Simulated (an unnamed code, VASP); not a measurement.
## NiTe2 (1T-NiTe2, 3 layers): VASP beside the unnamed code

Aim: how closely do two programs agree when they are given the same cell, functional and k mesh? The structure shown is the start of the unnamed-code relaxation below; VASP solves that cell, so the two are compared at the walk's first step.

Program: the unnamed code. Level of theory: plane waves, with VASP 6.6.1 beside it; PBE with D3(BJ). Results are calculated unless marked as measured.

**1. Set-up**

The cell holds 9 atoms: 6 Te and 3 Ni. Cell: a = 3.780 Å, b = 3.780 Å, c = 59.212 Å, α = 90.0°, β = 90.0°, γ = 120.0°. Vacuum lies along c.

**2. The unnamed code: relaxation, PBE with D3(BJ)**

The unnamed code runs on its default PAW (the set named soft_2) files.

The two programs are compared at the cell with which this relaxation starts, whose forces are those of its first step.

Contents of input.yaml:

```yaml
crystal:
  lattice:
    - [3.78, 0.0, 0.0]
    - [-1.89, 3.2735760263, 0.0]
    - [0.0, 0.0, 59.21188498]
  atoms:
    - { symbol: Te, position: [0.6666666667, 0.3333333333, 0.3808357057] }
    - { symbol: Ni, position: [0.0, 0.0, 0.4019797856] }
    - { symbol: Te, position: [0.3333333333, 0.6666666667, 0.4231238655] }
    - { symbol: Te, position: [0.6666666667, 0.3333333333, 0.47885592] }
    - { symbol: Ni, position: [0.0, 0.0, 0.5] }
    - { symbol: Te, position: [0.3333333333, 0.6666666667, 0.52114408] }
    - { symbol: Te, position: [0.6666666667, 0.3333333333, 0.5768761345] }
    - { symbol: Ni, position: [0.0, 0.0, 0.5980202144] }
    - { symbol: Te, position: [0.3333333333, 0.6666666667, 0.6191642943] }
  periodic: [true, true, false]
kpoints:
  mp_grid: { grid: [12, 12, 1] }
hamiltonian:
  xc: pbe
  dispersion: d3bj
scf:
  occupations: { method: fermi_dirac, width: 0.1 }
  convergence: { dr2_threshold: 1.0e-09 }
relax:
  f_tol: 0.01
  max_steps: 60
  cell: {}
output:
  write_potential: true
  write_density: true
  volumetric_format: npy
```

Command:

```console
> dft run input.yaml --threads 4 --pin off --max-ram 6144MiB --backend cpu --events-out ev --progress --plain --runs-dir out
```

Numbers of over 12 decimals in the logs are rounded to 6 here.

The program printed:

```text
Warning: relax.cell: scf.convergence.dr2_threshold = 1e-9 eV is looser than the 1.54803288801e-10 eV advised for a relaxation that steers and ends on the stress (1e-10 eV for each atom of the cell: 9, times the square of relax.cell.stress_2d_tol = 0.05 N/m over 24.1 Å (the atoms' height at the walk's start and 5 Å past either face), 2.074e-2 GPa, over a crystal's default 0.05). What an SCF threshold leaves in a stress goes as its square root, and in the free energy as the threshold itself, and one threshold admits the most on a small cell: [figures from the program's tests cut] Set scf.convergence.dr2_threshold to 1.54803288801e-10 eV or tighter. [rest of the remark cut]
Engine: dft, aarch64-unknown-linux-gnu
Pseudopotentials: kind: paw
Pseudopotential: Te, paw, valence charge 16, recommended cutoff 420 eV (normal), Te.paw
Pseudopotential: Ni, paw, valence charge 18, recommended cutoff 420 eV (normal), Ni.paw
Functional definition: PBE
  parameter kappa = 0.804
  parameter beta = 0.066725
  exchange = pbe_x(kappa = kappa, mu = beta*pi^2/3)
  correlation = pbe_c(beta = beta)
Crystal: 9 atoms, lattice volume = 732.695 Å³
Basis set: ecut = 420 eV, 14381 PW (Γ), exchange–correlation on 54×54×800 points (8 copies of the dense FFT grid, shifted against one another)
Bands: 90, of which v1, the nominal top of the filled ones, is band 75 counted from 1 (74 counted from 0)
Symmetry: 12 space group operations
Space group: P-3m1 (ITA 164), of the structure as read, at distance tolerance 9.0e-5 Å
k-points: 19 of 144
Non-local potential: Te, projectors of the file, l = 0: 2, l = 1: 2, l = 2: 2, l = 3: 2
Non-local potential: Ni, projectors of the file, l = 0: 3, l = 1: 2, l = 2: 3, l = 3: 1
PAW form: soft (Blöchl's): semilocal exchange-correlation on the pseudo side does not see the compensation charge
PAW one-centre angular grid: Te, 590 points (default); XC on 64 Gauss nodes
PAW one-centre angular grid: Ni, 590 points (default); XC on 64 Gauss nodes
Initial density: superposition of atomic densities (neutral atoms: chi_scale 0, normalization atom), corrected by the library's trained network
Initial wavefunctions: pseudopotential atomic-orbital guess
Functional: x = pbe(κ = 0.804, μ = 0.219515), c = pbe(β = 0.066725)
SCF iter   1: F=—  HF=-59403.994282 eV  |F-HF|=—  |Δ(HF+E_count)|=         —  Δρ=1.84e-3  dr2=4.45e-2  ethr=1.77e-3  ⟨swp⟩=13.8  Hψ=10168  notcnv=0  defer=39
preconditioner: auto → LDOS  [metal: Δε(μ)=0.071 eV  Ē_g=8.125 eV  σ=0.100 eV  W_gap=0.18  n_scr=128 (ndim 8)  ℏωp=11.1 eV  f_vac=0.699  D(μ)=4.65/eV (n_scr^D=20)  β→1.0]
SCF iter   2: F=—  HF=-59403.981704 eV  |F-HF|=—  |Δ(HF+E_count)|=   1.26e-2  Δρ=1.46e-3  dr2=1.19e-2  ethr=2.97e-5  ⟨swp⟩=3.1  Hψ=4274  notcnv=0  defer=52
SCF iter   3: F=—  HF=-59403.981305 eV  |F-HF|=—  |Δ(HF+E_count)|=   4.00e-4  Δρ=7.68e-4  dr2=3.13e-3  ethr=7.91e-6  ⟨swp⟩=3.2  Hψ=2940  notcnv=0  defer=52
SCF iter   4: F=—  HF=-59403.981207 eV  |F-HF|=—  |Δ(HF+E_count)|=   9.82e-5  Δρ=1.13e-4  dr2=1.96e-4  ethr=2.09e-6  ⟨swp⟩=2.7  Hψ=2332  notcnv=0  defer=52
SCF iter   5: F=—  HF=-59403.981192 eV  |F-HF|=—  |Δ(HF+E_count)|=   1.49e-5  Δρ=5.12e-5  dr2=2.09e-5  ethr=1.30e-7  ⟨swp⟩=2.6  Hψ=2581  notcnv=0  defer=52
SCF iter   6: F=—  HF=-59403.981216 eV  |F-HF|=—  |Δ(HF+E_count)|=   2.46e-5  Δρ=1.93e-5  dr2=2.34e-6  ethr=1.40e-8  ⟨swp⟩=3.5  Hψ=3566  notcnv=0  defer=52
SCF iter   7: F=—  HF=-59403.981158 eV  |F-HF|=—  |Δ(HF+E_count)|=   5.80e-5  Δρ=7.07e-6  dr2=2.78e-7  ethr=1.56e-9  ⟨swp⟩=2.5  Hψ=2966  notcnv=0  defer=52
SCF iter   8: F=—  HF=-59403.981158 eV  |F-HF|=—  |Δ(HF+E_count)|=   3.36e-8  Δρ=2.60e-6  dr2=3.64e-8  ethr=1.85e-10  ⟨swp⟩=3.0  Hψ=3288  notcnv=0  defer=52
SCF iter   9: F=—  HF=-59403.981158 eV  |F-HF|=—  |Δ(HF+E_count)|=   1.03e-7  Δρ=7.14e-7  dr2=3.65e-9  ethr=2.43e-11  ⟨swp⟩=3.5  Hψ=3356  notcnv=0  defer=52
SCF iter  10: F=-59403.981158 eV  HF=-59403.981158 eV  |F-HF|=1.54e-8  |Δ(HF+E_count)|=   4.25e-8  Δρ=3.13e-7  dr2=6.59e-10  ethr=1.00e-12  ⟨swp⟩=11.6  Hψ=12011  notcnv=0
SCF 1 converged in 10 iterations: F = -59403.981158 eV  dr2 = 6.59e-10
  greatest PAW one-centre occupation: 1.001 electrons in one spin orbital (limit 2), on the Ni atom at site 4 (counted from 0), in its partial waves of l = 1
[...]
SCF converged after 11 iterations
an eigenvalue changed by more than its tolerance at an iteration that met the thresholds in force, so the SCF went on 2 times, its first undamped step at iteration 8: the last check found none over its tolerance
Free energy (F): -59404.613556 eV
Harris-Foulkes:  -59404.613556 eV  (|F-HF|=1.18e-9)
Internal energy: -59404.442778 eV  (E = F + TS)
E sigma→0 (E₀):  -59404.528167 eV
Entropy (-TS):   -0.170778 eV (-18.975 meV/atom)
Fermi energy:    -4.574381 eV
--- Per-component energies (eV) ---
  E_band       = -4985.521036
  E_kinetic    = 1939.932299
  E_local      = -1599781.903585  (includes V_loc(G=0)·N_el)
  E_nonlocal   = 51.598880
  E_hartree    = 798815.627429
  E_xc         = -1002.613702
  E_vxc        = -956.410099  (∫ρ·V_xc dr)
  E_paw        = -32871.313357  (= ΣΔE_a)
  E_vpaw       = -3869.998536  (= ΣTr[D̂ρ^β])
  E_aug_tail   = 0.000272  (compensation charges beyond the density's cutoff)
  E_ewald      = 773448.180060
  E_disp       = -3.951073  (pairwise vdW)
  E_smearing   = -0.170778  (= −TS)
  E_closure    = 0.000000  (closes the sum)
  Σ components = -59404.613556   (vs F -59404.613556, Δ=0.00e0)
--- Forces (eV/Å), atoms counted from 1 ---
  atom   1  Te    -0.00000000    -0.00000000    -0.00192490
  atom   2  Ni    -0.00000000    -0.00000000     0.00401118
  atom   3  Te    -0.00000000     0.00000000    -0.00144928
  atom   4  Te     0.00000000     0.00000000     0.00003601
  atom   5  Ni     0.00000000     0.00000000     0.00000000
  atom   6  Te    -0.00000000    -0.00000000    -0.00003601
  atom   7  Te     0.00000000    -0.00000000     0.00144928
  atom   8  Ni     0.00000000     0.00000000    -0.00401118
  atom   9  Te     0.00000000     0.00000000     0.00192490
  max |Σ_I F_I| component: 1.68e-29 eV/Å
--- 2D stress c σ (N/m, compression-positive) ---
        0.002777       0.000000      -0.000000
       -0.000000       0.002777       0.000000
       -0.000000       0.000000       0.000000
  P = ½ c Tr σ = 0.0028 N/m
--- Band table (eV; the first three rows and the last of 19) ---
  k-point 0: bands = [... 71 lower, -4.1827, -4.1827, -4.0650, -3.3924, -3.3924, -3.0507, -3.0507, -2.8294, ... 11 higher]
  k-point 1: bands = [... 71 lower, -4.6232, -4.3226, -3.9425, -3.7296, -3.4521, -3.4408, -3.1765, -3.0476, ... 11 higher]
  k-point 2: bands = [... 71 lower, -5.0467, -4.9623, -4.7196, -4.3626, -3.9751, -3.5988, -3.3575, -3.0737, ... 11 higher]
  k-point 18: bands = [... 71 lower, -6.2227, -6.2227, -6.0352, -6.0352, -4.7967, -4.7967, -3.9086, -3.9086, ... 11 higher]
  the weakly bound empty levels are not read free of the cell's end (no_gap_told)
--- Relaxed structure (7 steps of the walk, 7 accepted, 1 SCFs on fresh bases) ---
  F+E_penalty+E_count = -59404.61355616 eV   max|allowed force component| = 4.011e-3 eV/Å   (the final SCF, on the basis selected at the relaxed cell)
  cell:  # Å, volume = 743.8904 Å³
    - [3.808770, 0, 0]
    - [-1.904385, 3.298491, 0]
    - [0, 0, 59.21188498]
  atoms:
    - { symbol: Te, position: [0.666667, 0.333333, 0.389913] }
    - { symbol: Ni, position: [2.766139413514498e-17, 0, 0.412669] }
    - { symbol: Te, position: [0.333333, 0.666667, 0.434885] }
    - { symbol: Te, position: [0.666667, 0.333333, 0.477499] }
    - { symbol: Ni, position: [0, 0, 0.5] }
    - { symbol: Te, position: [0.333333, 0.666667, 0.522501] }
    - { symbol: Te, position: [0.666667, 0.333333, 0.565115] }
    - { symbol: Ni, position: [-2.766139413514498e-17, 0, 0.587331] }
    - { symbol: Te, position: [0.333333, 0.666667, 0.610087] }
```

Wall time 3 min (4 threads of Arm Neoverse V2, shared host); peak memory 2.3 GiB.

**3. VASP: single point, PBE with D3(BJ), start cell**

The same cell, functional, mesh and smearing now go to VASP, with its own data sets.

Lines of VASP's logs that name or quote its potential files are left out.

Contents of INCAR:

```
SYSTEM = NiTe2
PREC = Accurate
ENCUT = 520
EDIFF = 1E-06
NELM = 120
ISMEAR = -1
SIGMA = 0.1
LREAL = .FALSE.
ALGO = Normal
GGA = PE
IVDW = 12
NBANDS = 42
LASPH = .TRUE.
LORBIT = 11
LWAVE = .FALSE.
LCHARG = .FALSE.
ISIF = 2
LDIPOL = .TRUE.
IDIPOL = 3
DIPOL = 0.5 0.5 0.5
LVHAR = .TRUE.
GGA_COMPAT = .FALSE.
NELMDL = -8
KPAR = 2
```

Contents of POSCAR:

```
NiTe2
1.0
    3.7800000000      0.0000000000      0.0000000000
   -1.8900000000      3.2735760000      0.0000000000
    0.0000000000      0.0000000000     59.2118850000
Te Ni
6 3
Direct
    0.6666666667      0.3333333333      0.3808357055
    0.3333333333      0.6666666667      0.4231238712
    0.6666666667      0.3333333333      0.4788559256
    0.3333333333      0.6666666667      0.5211440744
    0.6666666667      0.3333333333      0.5768761288
    0.3333333333      0.6666666667      0.6191642945
    0.0000000000      0.0000000000      0.4019797883
    0.0000000000      0.0000000000      0.4999999916
    0.0000000000      0.0000000000      0.5980202117
```

Contents of KPOINTS:

```
Automatic mesh
0
Gamma
12 12 1
0 0 0
```

Potentials, in the order of the species: Te and Ni (PBE family, release 64).

Command:

```console
> mpirun -np 2 vasp_std
```

The program printed:

```text
[banner, memory and clock lines left out]
running    2 mpi-ranks, on    1 nodes
 distrk:  each k-point on    1 cores,    2 groups
 distr:  one band on    1 cores,    1 groups

 POSCAR found type information on POSCAR TeNi
 POSCAR found :  2 types and       9 ions
 LDA part: xc-table for (Slater+PW92), standard interpolation
|                                                                             |
|           W    W    AA    RRRRR   N    N  II  N    N   GGGG   !!!           |
|           W    W   A  A   R    R  NN   N  II  NN   N  G    G  !!!           |
|           W    W  A    A  R    R  N N  N  II  N N  N  G       !!!           |
|           W WW W  AAAAAA  RRRRR   N  N N  II  N  N N  G  GGG   !            |
|           WW  WW  A    A  R   R   N   NN  II  N   NN  G    G                |
|           W    W  A    A  R    R  N    N  II  N    N   GGGG   !!!           |
|                                                                             |
|     One of the lattice vectors is very long (>50 A), but AMIN is rather     |
|     large. This can spoil convergence since charge sloshing might occur     |
|     along the long lattice vector. If problems with convergence are         |
|     observed, try to decrease AMIN to a smaller value (e.g. 0.01).          |
|     Note: This warning only applies if the self-consistency cycle is        |
|     used.                                                                   |
|                                                                             |

 POSCAR, INCAR and KPOINTS ok, starting setup
 FFT: planning ... GRIDC
 FFT: planning ... GRID_SOFT
 FFT: planning ... GRID
 WAVECAR not read
 entering main loop
       N       E                     dE             d eps       ncg     rms          rms(c)
DAV:   1     0.457013173252E+03    0.45701E+03   -0.22219E+04  1596   0.118E+03
DAV:   2     0.127523757679E+02   -0.44426E+03   -0.42848E+03  2120   0.263E+02
DAV:   3    -0.375111097207E+02   -0.50263E+02   -0.49267E+02  1892   0.997E+01
DAV:   4    -0.397935107681E+02   -0.22824E+01   -0.22494E+01  1988   0.221E+01
DAV:   5    -0.398664861217E+02   -0.72975E-01   -0.72900E-01  2098   0.410E+00
DAV:   6    -0.398689439642E+02   -0.24578E-02   -0.24574E-02  2134   0.717E-01
DAV:   7    -0.398690598762E+02   -0.11591E-03   -0.11591E-03  2236   0.143E-01
DAV:   8    -0.398690653238E+02   -0.54477E-05   -0.54472E-05  2062   0.268E-02    0.253E+01
DAV:   9    -0.513167704883E+02   -0.11448E+02   -0.89072E+01  1818   0.150E+02    0.400E+01
DAV:  10    -0.385787174417E+02    0.12738E+02   -0.21219E+01  1970   0.760E+01    0.151E+01
DAV:  11    -0.381537664744E+02    0.42495E+00   -0.20327E+01  2240   0.735E+01    0.152E+01
DAV:  12    -0.369940444607E+02    0.11597E+01   -0.74321E+00  2156   0.334E+01    0.751E+00
DAV:  13    -0.372102242619E+02   -0.21618E+00   -0.80160E+00  2036   0.342E+01    0.814E+00
DAV:  14    -0.367098972402E+02    0.50033E+00   -0.16657E+00  2178   0.213E+01    0.363E+00
[...]
DAV:  18    -0.366902331116E+02    0.69927E-02   -0.25066E-02  2120   0.223E+00    0.136E+00
DAV:  19    -0.366887315000E+02    0.15016E-02   -0.13617E-02  2300   0.154E+00    0.927E-01
DAV:  20    -0.366885703491E+02    0.16115E-03   -0.16100E-03  1904   0.300E-01    0.807E-01
DAV:  21    -0.366883443473E+02    0.22600E-03   -0.79533E-05  2560   0.971E-02    0.741E-01
DAV:  22    -0.366874020356E+02    0.94231E-03   -0.91190E-04  2354   0.370E-01    0.350E-01
DAV:  23    -0.366872123075E+02    0.18973E-03   -0.62043E-04  2374   0.198E-01    0.111E-01
DAV:  24    -0.366872014484E+02    0.10859E-04   -0.43726E-05  2102   0.513E-02    0.924E-02
DAV:  25    -0.366872016089E+02   -0.16042E-06   -0.31181E-06  1464   0.137E-02
   1 F= -.40371496E+02 E0= -.40293281E+02  d E =-.156430E+00
```

(Continued in part 2 of 2.)

[Lines on the potential files, build, host, timing and source positions are cut from VASP's logs without a mark.]

[Logs are printed without paths, hosts, clocks, repeated set-up lines and the standing remarks that a program may print on its own settings, such as how far it seeks lower states.]

[Hosts, paths, dates, database ids (printed as entryN), source tags and the programs' standing remarks are cut or masked in the printed files.]

[VASP runs that did not converge can be left out without a line of their own.]
